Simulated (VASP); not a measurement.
Level of theory: LDA (Ceperley-Alder, Perdew-Zunger), VASP's LDA PAW potentials (set 64) (plane waves; VASP).

A VASP calculation is set up with these files.

**KPOINTS**
```
Automatic mesh
0
Gamma
5 5 4
0 0 0
```

POSCAR:
```
Sn
1.0
  4.4792227273   0.0000000000   0.0000000000
  0.0000000000   4.4792227273   0.0000000000
  0.0000000000   0.0000000000   6.5842363823
Sn
4
direct
  0.0000000000   0.0000000000   0.0000000000
  0.5000000000   0.0000000000   0.2500000000
  0.5000000000   0.5000000000   0.5000000000
  0.0000000000   0.5000000000   0.7500000000
```

### INCAR
```
! general
SYSTEM               =  Sn
PREC                 =  Accurate
ENCUT                =  500
LREAL                =  .FALSE.
LASPH                =  .TRUE.

! electronic loop
EDIFF                =  1E-6
NELM                 =  100
ALGO                 =  Normal
LMAXMIX              =  4

! smearing
ISMEAR               =  0
SIGMA                =  0.05

! ions
IBRION               =  2
NSW                  =  30
ISIF                 =  3
EDIFFG               =  -0.01

! output
LWAVE                =  .FALSE.
LCHARG               =  .FALSE.

! other
LATTICE_CONSTRAINTS  =  .FALSE. .FALSE. .TRUE.
```

POTCAR, in this order: Sn_d (LDA.64 set). Program: vasp_std.

What VASP printed:

File OUTCAR:
```
 ion  position               nearest neighbor table
   1  0.000  0.000  0.000-   2 2.78   4 2.78   4 2.78   2 2.78
   2  0.500  0.000  0.250-   1 2.78   3 2.78   3 2.78   1 2.78
   3  0.500  0.500  0.500-   2 2.78   4 2.78   2 2.78   4 2.78
   4  0.000  0.500  0.750-   1 2.78   3 2.78   1 2.78   3 2.78
  LATTYP: Found a simple tetragonal cell.
 ALAT       =     4.4792227273
 C/A-ratio  =     1.4699506551
 Subroutine PRICEL returns following result:
  LATTYP: Found a body centered tetragonal cell.
 ALAT       =     4.4792227273
 C/A-ratio  =     1.4699506551
 Subroutine GETGRP returns: Found 16 space group operations
The static configuration has the point symmetry D_2d.
 The point group associated with its full space group is D_4h.
The dynamic configuration has the point symmetry D_2d.
 Subroutine INISYM returns: Found 16 space group operations
 Subroutine IBZKPT returns following result:
 Found     18 irreducible k-points:

 Following reciprocal coordinates:
            Coordinates               Weight
  0.000000  0.000000  0.000000      1.000000
  0.200000  0.000000  0.000000      4.000000
  0.400000  0.000000  0.000000      4.000000
  0.200000  0.200000  0.000000      4.000000
  0.400000  0.200000  0.000000      8.000000
  0.400000  0.400000  0.000000      4.000000
  0.000000  0.000000  0.250000      2.000000
  0.200000  0.000000  0.250000      8.000000
  0.400000  0.000000  0.250000      8.000000
  0.200000  0.200000  0.250000      8.000000
  0.400000  0.200000  0.250000     16.000000
  0.400000  0.400000  0.250000      8.000000
  0.000000  0.000000  0.500000      1.000000
  0.200000  0.000000  0.500000      4.000000
  0.400000  0.000000  0.500000      4.000000
  0.200000  0.200000  0.500000      4.000000
  0.400000  0.200000  0.500000      8.000000
  0.400000  0.400000  0.500000      4.000000
   k-points           NKPTS =     18   k-points in BZ     NKDIM =     18   number of bands    NBANDS=     33
   number of dos      NEDOS =    301   number of ions     NIONS =      4
   total plane-waves  NPLWV =  62208
   dimension x,y,z NGX =    36 NGY =   36 NGZ =   48
   dimension x,y,z NGXF=    72 NGYF=   72 NGZF=   96
   ions per type =               4
   PREC   = accura    normal or accurate (medium, high low for compatibility)
   ISTART =      0    job   : 0-new  1-cont  2-samecut
   ICHARG =      2    charge: 1-file 2-atom 10-const
   ISPIN  =      1    spin polarized calculation?
   LNONCOLLINEAR =      F non collinear calculations
   LSORBIT =      F    spin-orbit coupling
   INIWAV =      1    electr: 0-lowe 1-rand  2-diag
   ENCUT  =  500.0 eV  36.75 Ry    6.06 a.u.   8.17  8.17 12.00*2*pi/ulx,y,z
   NELM   =    100;   NELMIN=  2; NELMDL= -5     # of ELM steps
   EDIFF  = 0.1E-05   stopping-criterion for ELM
   LREAL  =      F    real-space projection
   NLSPLINE    = F    spline interpolate recip. space projectors
   LMAXMIX     =    4 max onsite mixed and CHGCAR
   VOSKOWN=      0    Vosko Wilk Nusair interpolation
   EDIFFG = -.1E-01   stopping-criterion for IOM
   NSW    =     30    number of steps for IOM
   NBLOCK =      1;   KBLOCK =     30    inner block; outer block
   IBRION =      2    ionic relax: 0-MD 1-quasi-New 2-CG
   NFREE  =      1    steps in history (QN), initial steepest desc. (CG)
   ISIF   =      3    stress and relaxation
   ISYM   =      2    0-nonsym 1-usesym 2-fastsym
   TEIN   =    0.0    initial temperature
   TEBEG  =    0.0;   TEEND  =   0.0 temperature during run
   SMASS  =  -3.00    Nose mass-parameter (am)
   PSTRESS=    0.0 pullay stress
   NELECT =      56.0000    total number of electrons
   EFERMI =   0.00;   METHOD = LEGACY
   ISMEAR =     0;   SIGMA  =   0.05  broadening in eV -4-tet -1-fermi 0-gaus
   IALGO  =     38    algorithm
...
```

File OSZICAR:
```
       N       E                     dE             d eps       ncg     rms          rms(c)
DAV:   1     0.545457276193E+03    0.54546E+03   -0.28526E+04  1196   0.246E+03
DAV:   2     0.552213160604E+02   -0.49024E+03   -0.48616E+03  1196   0.588E+02
DAV:   3    -0.149811545759E+02   -0.70202E+02   -0.69563E+02  1391   0.205E+02
DAV:   4    -0.179678144762E+02   -0.29867E+01   -0.29809E+01  1335   0.490E+01
DAV:   5    -0.180711021472E+02   -0.10329E+00   -0.10317E+00  1810   0.868E+00    0.490E+00
DAV:   6    -0.178821173698E+02    0.18898E+00   -0.97897E-02  1464   0.283E+00    0.282E+00
DAV:   7    -0.177867665462E+02    0.95351E-01   -0.17471E-01  1274   0.289E+00    0.217E-01
DAV:   8    -0.177883771500E+02   -0.16106E-02   -0.13880E-02  1410   0.113E+00    0.873E-02
DAV:   9    -0.177885462210E+02   -0.16907E-03   -0.52220E-04  1645   0.137E-01    0.324E-02
DAV:  10    -0.177885405250E+02    0.56960E-05   -0.55870E-05  1447   0.664E-02    0.826E-03
DAV:  11    -0.177885409496E+02   -0.42463E-06   -0.52981E-06  1099   0.149E-02
   1 F= -.17788541E+02 E0= -.17788253E+02  d E =-.177885E+02
```

**OUTCAR**
```
------------------------ aborting loop because EDIFF is reached ----------------------------------------
  FORCE on cell =-STRESS in cart. coord.  units (eV):
  Direction    XX          YY          ZZ          XY          YZ          ZX
  --------------------------------------------------------------------------------------
  Total        1.6382963      1.6382963      0.0071037      0.0000000      0.0000000      0.0000000
  in kB       19.8697458     19.8697458      0.0861562      0.0000000      0.0000000      0.0000000
  external PRESSURE =      13.2752160 kB  Pullay stress =       0.0000000 kB
  volume of cell :      132.10
      direct lattice vectors                 reciprocal lattice vectors
     4.479222727  0.000000000  0.000000000     0.223253020  0.000000000  0.000000000
     0.000000000  4.479222727  0.000000000     0.000000000  0.223253020  0.000000000
     0.000000000  0.000000000  6.584236382     0.000000000  0.000000000  0.151877901
 POSITION                                       TOTAL-FORCE (eV/Angst)
 -----------------------------------------------------------------------------------
      0.00000      0.00000      0.00000        -0.000000      0.000000     -0.000000
      2.23961      0.00000      1.64606        -0.000000     -0.000000      0.000000
      2.23961      2.23961      3.29212         0.000000      0.000000      0.000000
      0.00000      2.23961      4.93818         0.000000     -0.000000      0.000000
 -----------------------------------------------------------------------------------
    total drift:                                0.000000      0.000000      0.000000
  FREE ENERGIE OF THE ION-ELECTRON SYSTEM (eV)
  ---------------------------------------------------
  free  energy   TOTEN  =       -17.7885409496 eV

  energy  without entropy=      -17.7879644306  energy(sigma->0) =      -17.78825269

 reached required accuracy - stopping structural energy minimisation
```
(Selected blocks of OUTCAR.)

The compound is Sn in the diamond structure, grey tin, stable below 13 °C. This cell is a film compressed equally along both in-plane axes: they are held at 4.479 Å, and only the third axis may relax.
